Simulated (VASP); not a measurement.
A convergence study with VASP on In (space group I4/mmm): a few settings are varied, all else stays as given below, so the limit is that of these other settings.

```xyz
1
Lattice="-1.6299 1.6299 2.4824 1.6299 -1.6299 2.4824 1.6299 1.6299 -2.4824" Properties=species:S:1:pos:R:3 pbc="T T T"
In     0.0000     0.0000     0.0000
```

Method: PBE GGA, VASP's PBE PAW potentials (set 64) (plane waves; VASP). The last row used: 300 eV cut-off, 14×14×14 Γ-centred mesh, Fermi-Dirac smearing of 0.10 eV, potentials In_d.

| setting | E (eV/atom) | pressure (GPa) | irreducible k-points |
|---|---|---|---|
| EDIFF = 1E-01 | -2.5610 | -1.76 | 244 |
| EDIFF = 1E-02 | -2.5565 | 4.94 | 244 |
| EDIFF = 1E-03 | -2.5562 | 0.68 | 244 |
| EDIFF = 1E-04 | -2.5562 | 1.09 | 244 |
| EDIFF = 1E-05 | -2.5562 | 1.08 | 244 |
| EDIFF = 1E-06 | -2.5562 | ? | 244 |
| EDIFF = 1E-07 | -2.5562 | 1.11 | 244 |
| EDIFF = 1E-08 | -2.5562 | 1.11 | 244 |
| EDIFF = 1E-10 | -2.5562 | 1.11 | 244 |

**Question.** Complete the blank.

**Answer.** 
- EDIFF = 1E-06, pressure (GPa): 1.10

Left out are rungs that failed or repeat a setting and relaxations that didn't move; long series are thinned to 24 rows.

The structure is a typed In crystal (space group no. 139). The cell was not relaxed at this level.
